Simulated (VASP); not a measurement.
A convergence study with VASP on AuZn (CsCl type): a few settings are varied, all else stays as given below, so the limit is that of these other settings. The cell's lengths are 1 % over those of the tabulated start and one atom is moved, so it is off equilibrium.

```yaml
crystal:
  lattice:
    - [3.18150, 0.00000, 0.00000]
    - [0.00000, 3.18150, 0.00000]
    - [0.00000, 0.00000, 3.18150]
  atoms:
    - { symbol: Zn, position: [0.50000, 0.50000, 0.50000] }
    - { symbol: Au, position: [0.01905, 0.00000, 0.00000] }
```

Calculation: PBE GGA, VASP's PBE PAW potentials (set 64) (plane waves; VASP). The last row used: 550 eV cut-off, 10×10×10 Γ-centred mesh, first-order Methfessel-Paxton smearing of 0.10 eV, potentials Zn Au.

```csv
setting,E (eV/atom),pressure (GPa),largest force (eV/Å),electronic steps
"ALGO = Normal, EDIFF = 1E-2",-2.3718,-1.10,0.188,8
"ALGO = Normal, EDIFF = 1E-3",-2.3718,0.33,0.187,9
"ALGO = Normal, EDIFF = 1E-4",-2.3718,0.06,0.185,9
"ALGO = Normal, EDIFF = 1E-5",-2.3718,0.52,0.185,11
"ALGO = Normal, EDIFF = 1E-6",-2.3718,0.62,0.185,12
"ALGO = Normal, EDIFF = 1E-7",-2.3718,0.64,0.185,13
"ALGO = Normal, EDIFF = 1E-8",-2.3718,0.66,0.185,16
"ALGO = Normal, EDIFF = 1E-9",-2.3718,0.66,0.185,16
"ALGO = Fast, EDIFF = 1E-2",-2.3720,0.93,0.189,8
"ALGO = Fast, EDIFF = 1E-3",-2.3718,0.13,0.189,9
"ALGO = Fast, EDIFF = 1E-4",-2.3719,1.04,0.187,10
"ALGO = Fast, EDIFF = 1E-5",-2.3718,0.88,0.186,12
"ALGO = Fast, EDIFF = 1E-6",-2.3718,0.63,0.186,13
"ALGO = Fast, EDIFF = 1E-7",-2.3718,0.65,0.186,15
"ALGO = Fast, EDIFF = 1E-8",-2.3718,0.67,0.185,17
"ALGO = Fast, EDIFF = 1E-9",-2.3718,0.67,0.185,20
"ALGO = All, EDIFF = 1E-2",-2.3718,0.74,0.203,10
"ALGO = All, EDIFF = 1E-3",-2.3718,0.67,0.188,11
"ALGO = All, EDIFF = 1E-4",-2.3718,0.51,0.185,12
"ALGO = All, EDIFF = 1E-5",-2.3718,0.72,0.185,13
"ALGO = All, EDIFF = 1E-6",-2.3718,0.67,0.186,15
"ALGO = All, EDIFF = 1E-7",-2.3718,0.67,0.186,16
"ALGO = All, EDIFF = 1E-8",-2.3718,0.67,0.186,18
"ALGO = All, EDIFF = 1E-9",-2.3718,0.67,0.186,20
```

Left out are rungs that failed or repeat a setting and relaxations that didn't move; long series are thinned to 24 rows.

The compound is AuZn in the CsCl type structure. The cell was not relaxed at this level, it is distorted from the ideal structure. The electron count is odd and the run is not spin-polarised, which forces a metal.
